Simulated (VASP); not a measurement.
Calculation: PBE GGA, VASP's PBE PAW potentials (set 64) (plane waves; VASP).

A VASP calculation is set up with these files.

**KPOINTS**
```
Automatic mesh
0
Gamma
4 4 4
0 0 0
```

INCAR:
```
! general
SYSTEM  = SiNi2
PREC    = Accurate
ENCUT   = 150
LREAL   = .FALSE.
LASPH   = .TRUE.

! electronic loop
EDIFF   = 1E-6
NELM    = 100
ALGO    = Normal
LMAXMIX = 4

! smearing
ISMEAR  = 1
SIGMA   = 0.05

! functional
GGA     = PE

! ions
ISIF    = 2

! output
LWAVE   = .FALSE.
LCHARG  = .FALSE.
```

### POSCAR
```
SiNi2
1.0
  4.8730450000   0.0000000000   0.0000000000
  0.0000000000   3.6555500000   0.0000000000
  0.0000000000   0.0000000000   6.9229470000
Si Ni
4 8
Cart
  1.4170814860   0.9138875000   4.2461203130
  3.4559635140   2.7416625000   2.6768266870
  1.0194410140   2.7416625000   0.7846468130
  3.8536039860   0.9138875000   6.1383001870
  2.2312698446   0.9138875000   2.0266927343
  2.6417751554   2.7416625000   4.8962542658
  0.2052526554   2.7416625000   5.4881662342
  4.6677923446   0.9138875000   1.4347807657
  1.6025008483   0.9138875000   6.5044548538
  3.2705441518   2.7416625000   0.4184921461
  0.8340216517   2.7416625000   3.0429813538
  4.0390233482   0.9138875000   3.8799656462
```

POTCAR, in this order: Si Ni (PBE.64 set). Program: vasp_std.

The run wrote:

### OSZICAR
```
       N       E                     dE             d eps       ncg     rms          rms(c)
DAV:   1     0.236203230427E+03    0.23620E+03   -0.18982E+04  3078   0.636E+02
DAV:   2    -0.530466734524E+02   -0.28925E+03   -0.27019E+03  3177   0.183E+02
DAV:   3    -0.683225932673E+02   -0.15276E+02   -0.14742E+02  3671   0.433E+01
DAV:   4    -0.685506437315E+02   -0.22805E+00   -0.22686E+00  3443   0.497E+00
DAV:   5    -0.685545954464E+02   -0.39517E-02   -0.39488E-02  3617   0.551E-01    0.783E+01
DAV:   6    -0.461893744034E+02    0.22365E+02   -0.58233E+02  3213   0.129E+02    0.339E+01
DAV:   7    -0.262576224949E+02    0.19932E+02   -0.85399E+01  3365   0.536E+01    0.127E+01
DAV:   8    -0.266096502951E+02   -0.35203E+00   -0.10410E+01  3432   0.101E+01    0.603E+00
DAV:   9    -0.262259512006E+02    0.38370E+00   -0.15076E+00  3339   0.880E+00    0.276E+00
DAV:  10    -0.262029748666E+02    0.22976E-01   -0.21517E-01  3428   0.530E+00    0.176E+00
DAV:  11    -0.262100699672E+02   -0.70951E-02   -0.28096E-02  3254   0.103E+00    0.701E-01
DAV:  12    -0.262039313010E+02    0.61387E-02   -0.19983E-02  3409   0.878E-01    0.872E-02
DAV:  13    -0.262040921602E+02   -0.16086E-03   -0.81628E-04  3242   0.108E-01    0.413E-02
DAV:  14    -0.262040921711E+02   -0.10934E-07   -0.19006E-05  3508   0.209E-02    0.148E-02
DAV:  15    -0.262040905685E+02    0.16026E-05   -0.66426E-06  3359   0.140E-02    0.396E-03
DAV:  16    -0.262040911303E+02   -0.56174E-06   -0.83236E-07  1673   0.402E-03
   1 F= -.26204091E+02 E0= -.26204255E+02  d E =0.491465E-03
```

**OUTCAR**
```
------------------------ aborting loop because EDIFF is reached ----------------------------------------
  FORCE on cell =-STRESS in cart. coord.  units (eV):
  Direction    XX          YY          ZZ          XY          YZ          ZX
  --------------------------------------------------------------------------------------
  Total     -377.1911506   -369.5228098   -373.9857108      0.0000000      0.0000000      0.0000000
  in kB    -4900.3592567  -4800.7343713  -4858.7151013      0.0000000      0.0000000      0.0000000
  external PRESSURE =   -4853.2695764 kB  Pullay stress =       0.0000000 kB
  volume of cell :      123.32
      direct lattice vectors                 reciprocal lattice vectors
     4.873045000  0.000000000  0.000000000     0.205210500  0.000000000  0.000000000
     0.000000000  3.655550000  0.000000000     0.000000000  0.273556647  0.000000000
     0.000000000  0.000000000  6.922947000     0.000000000  0.000000000  0.144447155
 POSITION                                       TOTAL-FORCE (eV/Angst)
 -----------------------------------------------------------------------------------
      1.41708      0.91389      4.24612         0.197368     -0.000000      0.143654
      3.45596      2.74166      2.67683        -0.197368     -0.000000     -0.143654
      1.01944      2.74166      0.78465        -0.197368     -0.000000      0.143654
      3.85360      0.91389      6.13830         0.197368     -0.000000     -0.143654
      2.23127      0.91389      2.02669        -0.325462      0.000000      0.152499
      2.64178      2.74166      4.89625         0.325462      0.000000     -0.152499
      0.20525      2.74166      5.48817         0.325462     -0.000000      0.152499
      4.66779      0.91389      1.43478        -0.325462      0.000000     -0.152499
      1.60250      0.91389      6.50445        -0.297743      0.000000     -0.214435
      3.27054      2.74166      0.41849         0.297743     -0.000000      0.214435
      0.83402      2.74166      3.04298         0.297743     -0.000000     -0.214435
      4.03902      0.91389      3.87997        -0.297743     -0.000000      0.214435
 -----------------------------------------------------------------------------------
    total drift:                                0.000000      0.000000      0.000000
  FREE ENERGIE OF THE ION-ELECTRON SYSTEM (eV)
  ---------------------------------------------------
  free  energy   TOTEN  =       -26.2040911303 eV

  energy  without entropy=      -26.2045825951  energy(sigma->0) =      -26.20425495
```
(Selected blocks of OUTCAR.)

A cut-off of 150 eV is far too low for Ni's 3d states. The total energy, the forces and the huge negative pressure are artefacts of the small basis, though the electronic loop converged. The stress carries a large Pulay error, which pulls relaxed volumes low.

The structure comes from a computed database's SiNi2 entry (orthorhombic, Pnma), with its cell rescaled; how it stands against other phases isn't given here. The cell was not relaxed at this level. The k-mesh is coarse (spacing up to 0.43 per Å, 2π included), so the numbers may not be converged in it. The run is one of a series of settings (ENCUT = 150, KPOINTS 4×4×4 Γ-centred mesh against the base run), some of them coarse on purpose. The run is not spin-polarised, so no magnetic state was tried.
